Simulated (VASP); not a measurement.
A cell of CsI (CsCl type) near equilibrium:

```
CsI
1.0
    4.51645     0.00000     0.00000
    0.00000     4.51645     0.00000
    0.00000     0.00000     4.51645
Cs I
1 1
Direct
  0.00000   0.00000   0.00000
  0.50000   0.50000   0.50000
```

Calculation: PBEsol GGA, VASP's PBE PAW potentials (set 64) (plane waves; VASP 6.6.1).

Unless said otherwise, spin-orbit coupling is left out, though it shifts the bands of the heavy elements here.

```csv
run,ΔE (meV/atom),σxx,σyy,σzz,"largest shear component, with its sign (GPa)",largest force (eV/Å),gap (eV)
as it is,0.0,-0.03,-0.03,-0.03,0.00,0.000,3.81
after one change,6.4,-0.67,-0.67,-0.67,0.00,0.000,3.62
```
Stress is in GPa, positive when the cell is compressed; gaps are those on the k-mesh, and 0.00 means metallic.

What was changed between the two runs?
A) uniaxial strain of -2.0 % along y
B) atom 2 (I) moved by -0.100 Å along y
C) isotropic strain of +2.0 %
D) shear strain γ_xy = +1.5 %

C, isotropic strain of +2.0 %

The compound is CsI in the CsCl type structure.
